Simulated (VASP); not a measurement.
Input for VASP

File POSCAR:
```
Cs
1
   -3.1110000000     3.1110000000     3.1110000000
    3.1110000000    -3.1110000000     3.1110000000
    3.1110000000     3.1110000000    -3.1110000000
Cs
1
Direct
  0.0000000000   0.0000000000   0.0000000000
```

### KPOINTS
```
Automatic mesh
0
Gamma
6 6 6
0 0 0
```

**INCAR**
```
SYSTEM = Cs
PREC = Accurate
ENCUT = 180
EDIFF = 1E-6
NELM = 100
ALGO = Normal
LREAL = .FALSE.
LASPH = .TRUE.
ISMEAR = 1
SIGMA = 0.1
GGA = PE
LMAXMIX = 4
LWAVE = .FALSE.
LCHARG = .FALSE.
ISIF = 3
IBRION = 2
NSW = 40
EDIFFG = -0.01
```

POTCAR, in this order: Cs_sv (PBE.64 set). Program: vasp_std.

What VASP printed:

File standard output:
```
...
 LDA part: xc-table for (Slater+PW92), standard interpolation
 POSCAR, INCAR and KPOINTS ok, starting setup
 WAVECAR not read
 entering main loop
       N       E                     dE             d eps       ncg     rms          rms(c)
DAV:   1     0.350987212745E+02    0.35099E+02   -0.17971E+03   256   0.350E+02
DAV:   2     0.981085859142E+00   -0.34118E+02   -0.33835E+02   304   0.968E+01
DAV:   3    -0.811940594022E+00   -0.17930E+01   -0.17927E+01   288   0.273E+01
DAV:   4    -0.830767823923E+00   -0.18827E-01   -0.18826E-01   456   0.289E+00
DAV:   5    -0.830770918993E+00   -0.30951E-05   -0.30951E-05   344   0.303E-02    0.317E-01
DAV:   6    -0.831735911751E+00   -0.96499E-03   -0.17817E-03   384   0.258E-01    0.191E-01
DAV:   7    -0.832932273043E+00   -0.11964E-02   -0.37439E-03   296   0.359E-01    0.445E-02
DAV:   8    -0.833057508250E+00   -0.12524E-03   -0.13161E-04   400   0.793E-02    0.123E-02
DAV:   9    -0.833071625397E+00   -0.14117E-04   -0.53883E-06   384   0.183E-02    0.353E-03
DAV:  10    -0.833073047799E+00   -0.14224E-05   -0.13580E-06   352   0.673E-03    0.793E-04
DAV:  11    -0.833073660269E+00   -0.61247E-06   -0.54092E-08   216   0.142E-03
   1 F= -.83307366E+00 E0= -.83108316E+00  d E =-.833074E+00
 curvature:   0.00 expect dE= 0.000E+00 dE for cont linesearch  0.000E+00
 trial: gam= 0.00000 g(F)=  0.733E-63 g(S)=  0.223E-01 ort = 0.000E+00 (trialstep = 0.100E+01)
 search vector abs. value=  0.223E-01
 bond charge predicted
       N       E                     dE             d eps       ncg     rms          rms(c)
DAV:   1    -0.103258408467E+01   -0.19951E+00   -0.40496E+00   256   0.130E+01    0.177E+00
DAV:   2    -0.887516909445E+00    0.14507E+00   -0.19316E-01   264   0.274E+00    0.799E-01
DAV:   3    -0.849952682138E+00    0.37564E-01   -0.15772E-01   264   0.236E+00    0.187E-01
DAV:   4    -0.850290025146E+00   -0.33734E-03   -0.77347E-04   288   0.241E-01    0.864E-02
DAV:   5    -0.850357632236E+00   -0.67607E-04   -0.12589E-04   312   0.787E-02    0.143E-02
DAV:   6    -0.850350359276E+00    0.72730E-05   -0.57579E-06   344   0.182E-02    0.222E-03
DAV:   7    -0.850351380631E+00   -0.10214E-05   -0.10306E-06   232   0.695E-03    0.281E-03
DAV:   8    -0.850351904945E+00   -0.52431E-06   -0.61744E-08   136   0.172E-03
   2 F= -.85035190E+00 E0= -.84830915E+00  d E =-.172782E-01
 trial-energy change:   -0.017278  1 .order   -0.017166   -0.022304   -0.012027
 step:   2.0322(harm=  2.1702)  dis= 0.00000  next Energy=    -0.856683 (dE=-0.236E-01)
 bond charge predicted
       N       E                     dE             d eps       ncg     rms          rms(c)
DAV:   1    -0.106101013142E+01   -0.21066E+00   -0.45136E+00   256   0.138E+01    0.187E+00
DAV:   2    -0.900241005317E+00    0.16077E+00   -0.21683E-01   256   0.290E+00    0.844E-01
DAV:   3    -0.857452332115E+00    0.42789E-01   -0.17581E-01   264   0.250E+00    0.195E-01
DAV:   4    -0.857767953283E+00   -0.31562E-03   -0.80856E-04   288   0.251E-01    0.927E-02
DAV:   5    -0.857840199933E+00   -0.72247E-04   -0.14146E-04   304   0.849E-02    0.150E-02
DAV:   6    -0.857831673925E+00    0.85260E-05   -0.56663E-06   288   0.186E-02    0.240E-03
DAV:   7    -0.857832454540E+00   -0.78061E-06   -0.94256E-07   232   0.679E-03
   3 F= -.85783245E+00 E0= -.85580131E+00  d E =-.247588E-01
 curvature:  -1.07 expect dE=-0.230E-03 dE for cont linesearch -0.230E-03
 ZBRENT: extrapolating
 opt :   2.2622  next Energy=    -0.858084 (dE=-0.250E-01)
 bond charge predicted
       N       E                     dE             d eps       ncg     rms          rms(c)
DAV:   1    -0.868348904081E+00   -0.10517E-01   -0.22616E-01   256   0.305E+00    0.418E-01
DAV:   2    -0.860240905049E+00    0.81080E-02   -0.10785E-02   256   0.648E-01    0.189E-01
DAV:   3    -0.858065471641E+00    0.21754E-02   -0.90178E-03   256   0.567E-01    0.423E-02
DAV:   4    -0.858097967609E+00   -0.32496E-04   -0.40199E-05   272   0.571E-02    0.214E-02
DAV:   5    -0.858106747169E+00   -0.87796E-05   -0.88079E-06   320   0.205E-02    0.335E-03
DAV:   6    -0.858105427071E+00    0.13201E-05   -0.30088E-07   160   0.435E-03    0.637E-04
DAV:   7    -0.858105498209E+00   -0.71138E-07   -0.54878E-08   128   0.185E-03
   4 F= -.85810550E+00 E0= -.85608853E+00  d E =-.250318E-01
 curvature:  -1.17 expect dE=-0.657E-06 dE for cont linesearch -0.657E-06
 trial: gam=-0.00499 g(F)=  0.271E-58 g(S)=  0.561E-06 ort = 0.112E-03 (trialstep = 0.125E+01)
 search vector abs. value=  0.114E-09
 reached required accuracy - stopping structural energy minimisation
```

File OUTCAR:
```
------------------------ aborting loop because EDIFF is reached ----------------------------------------
  FORCE on cell =-STRESS in cart. coord.  units (eV):
  Direction    XX          YY          ZZ          XY          YZ          ZX
  --------------------------------------------------------------------------------------
  Total       -0.0019692     -0.0019692     -0.0019692      0.0000000      0.0000000     -0.0000000
  in kB       -0.0298742     -0.0298742     -0.0298742      0.0000000      0.0000000     -0.0000000
  external PRESSURE =      -0.0298742 kB  Pullay stress =       0.0000000 kB
  volume of cell :      105.61
      direct lattice vectors                 reciprocal lattice vectors
    -2.977718202  2.977718202  2.977718202     0.000000000  0.167913807  0.167913807
     2.977718202 -2.977718202  2.977718202     0.167913807  0.000000000  0.167913807
     2.977718202  2.977718202 -2.977718202     0.167913807  0.167913807  0.000000000
 POSITION                                       TOTAL-FORCE (eV/Angst)
 -----------------------------------------------------------------------------------
      2.97772      2.97772      2.97772         0.000000     -0.000000     -0.000000
 -----------------------------------------------------------------------------------
    total drift:                               -0.000000     -0.000000      0.000000
  FREE ENERGIE OF THE ION-ELECTRON SYSTEM (eV)
  ---------------------------------------------------
  free  energy   TOTEN  =        -0.8581054982 eV

  energy  without entropy=       -0.8520545835  energy(sigma->0) =       -0.85608853

 reached required accuracy - stopping structural energy minimisation
```
(Selected blocks of OUTCAR.)

Problem. From input and log, find the fault in this run and mend it.

Solution. The cause: ENCUT is too low for a cell relaxation, so Pulay stress biases the volume. The run ends without an error. Against the sound run, the energy per atom (σ→0) falls by 0.021 eV/atom; the volume decreases by 10 %. To mend it, set ENCUT = 400.

The mended run (PBE GGA, plane waves, VASP's PBE PAW potentials (set 64)) converges, and its OSZICAR ends with
```
   3 F= -.83684418E+00 E0= -.83482796E+00  d E =-.537431E-03
```

The compound is Cs in the bcc structure.
